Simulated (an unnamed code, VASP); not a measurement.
One calculation of Ta2S2N, two programs

```
Ta N S
1.0
     3.41469    0.00000    0.00000
    -1.70734    2.95721    0.00000
     0.00000    0.00000   36.37143
Ta N S
2 1 2
Cartesian
  0.0000 1.9715 18.0954
  1.7073 0.9857 15.9046
  0.0000 0.0000 17.0000
  1.7073 0.9857 19.6358
  0.0000 1.9715 14.3642
```

Change from the starting cell: biaxial strain +0.040, atoms relaxed.

Alike in both runs: functional PBE; dispersion D3(BJ); k mesh 12 × 12 × 1; occupations gaussian, width 0.1 eV; no spin polarisation.

The unnamed code relaxed the structure, and its values are those at the end. VASP's run is a single point on that final structure, the one shown.

|  | VASP | unnamed code |
| --- | --- | --- |
| version | VASP 6.6.1 | unnamed code |
| potentials or method | VASP PAW PBE potentials, release 64 (Ta_pv, N, S) | scalar-relativistic, plane waves, PAW |
| plane-wave cutoff (eV) | 520 | 420 |
| valence electrons in the cell | 39 | 43 |

VASP gave:

- gap on the k mesh at the Fermi level (eV): none
- rms of the force components (eV/Å): 0.008

What did the unnamed code give for the same quantities?

gap on the k mesh at the Fermi level (eV): none; rms of the force components (eV/Å): 0.002.

A gap of «none» marks a metal or a gap that the smearing closes. The two sets of potentials don't hold the same shells in valence. The unnamed code warned: «stress_scf_threshold_loose».

The runs have no spin-orbit coupling, so splittings on Ta are missing.
